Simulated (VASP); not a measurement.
Data:

```
CELL_PARAMETERS angstrom
      4.90900     0.00000     0.00000
     -2.45450     4.25132     0.00000
      0.00000     0.00000     3.96500
ATOMIC_POSITIONS crystal
  Ni 0.33333 0.66667 0.00000
  Ni 0.66667 0.33333 0.00000
  Ni 0.50000 0.00000 0.50000
  Ni 0.50000 0.50000 0.50000
  Ni 0.00000 0.50000 0.50000
  Gd 0.00000 0.00000 0.00000
```
Starting moments (μB, in the order of the record's atoms Ni Ni Ni Ni Ni Gd): 2.0 2.0 2.0 2.0 2.0 7.0.

Calculation: PBEsol GGA, VASP's PBE PAW potentials (set 64) (plane waves; VASP). Numerical set-up: 300 eV cut-off, 5×5×6 Γ-centred mesh, Fermi-Dirac smearing of 0.10 eV, potentials Ni Gd.

At this cut-off the stress carries a Pulay error, which pulls relaxed volumes low. Energy and stress use the plane-wave basis of the starting cell.

Q: The ions, cell shape and volume are relaxed. Give the cell that the relaxation ends in.

A: 
```
CELL_PARAMETERS angstrom
      4.82812     0.00000     0.00000
     -2.41406     4.18128     0.00000
      0.00000     0.00000     3.88968
ATOMIC_POSITIONS crystal
  Ni 0.33333 0.66667 0.00000
  Ni 0.66667 0.33333 0.00000
  Ni 0.50000 0.00000 0.50000
  Ni 0.50000 0.50000 0.50000
  Ni 0.00000 0.50000 0.50000
  Gd 0.00000 0.00000 0.00000
```
Space group P6/mmm (191), at a tolerance of 0.03 Å. The cell ends with 6.36 μB, on the sites -0.12 -0.12 -0.17 -0.17 -0.17 6.82 μB.

Q: How do energy and volume change from the first to the last step?

A: The energy (σ→0) changes by -18.0 meV/atom and the volume by -5.1 %, in 4 ionic steps.

The structure comes from a measured GdNi5 entry of the Crystallography Open Database, whose conditions weren't checked. This run relaxes it. Symmetry was kept, so distortions that lower it aren't found. The k-mesh is coarse (spacing up to 0.30 per Å, 2π included), so the numbers may not be converged in it. The run is one of a series of settings (EDIFFG = -0.01, IBRION = 2, ISIF = 3, NSW = 50 against the base run), some of them coarse on purpose.
